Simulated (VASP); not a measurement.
These are PBE GGA, VASP's PBE PAW potentials (set 64) (plane waves; VASP) values and carry that method's errors.

VASP input:

### INCAR
```
SYSTEM = AlSb
PREC = Accurate; ENCUT = 400; LREAL = .FALSE.
LASPH = .TRUE.
EDIFF = 1E-6; NELM = 100; ALGO = Normal
LMAXMIX = 4
ISMEAR = -4
GGA = PE
ISIF = 2
LWAVE = .FALSE.; LCHARG = .FALSE.
```

KPOINTS:
```
Regular mesh
0
G
 7 7 7
```

**POSCAR**
```
AlSb
4.3416360
  0.0000000000   0.7071067220   0.7071067220
  0.7071067220   0.0000000000   0.7071067220
  0.7071067220   0.7071067220   0.0000000000
Al Sb
1 1
direct
  0.0000000000   0.0000000000   0.0000000000
  0.2500000000   0.2500000000   0.2500000000
```

POTCAR, in this order: Al Sb (PBE.64 set). Program: vasp_std.

Problem. Predict the energy per atom (σ→0), pressure.

Solution. 
```yaml
energy per atom (σ→0): -4.095 eV/atom
pressure: 2.44 GPa
```

File OSZICAR:
```
...
DAV:   6    -0.820939000092E+01    0.64710E-01   -0.87441E-02   352   0.144E+00    0.216E+00
DAV:   7    -0.818858903384E+01    0.20801E-01   -0.91352E-02   368   0.164E+00    0.403E-01
DAV:   8    -0.818938295337E+01   -0.79392E-03   -0.62934E-03   344   0.467E-01    0.102E-01
DAV:   9    -0.818969922318E+01   -0.31627E-03   -0.58558E-04   400   0.161E-01    0.344E-02
DAV:  10    -0.818971294450E+01   -0.13721E-04   -0.22500E-05   448   0.280E-02    0.188E-02
DAV:  11    -0.818973955947E+01   -0.26615E-04   -0.50377E-05   352   0.476E-02    0.226E-03
DAV:  12    -0.818973991627E+01   -0.35680E-06   -0.37976E-07   416   0.480E-03
   1 F= -.81897399E+01 E0= -.81897399E+01  d E =0.000000E+00
```

The compound is AlSb in the zinc blende structure. The cell was not relaxed at this level. The run is one of a series of settings (ISMEAR = -4, SIGMA removed against the base run), some of them coarse on purpose.
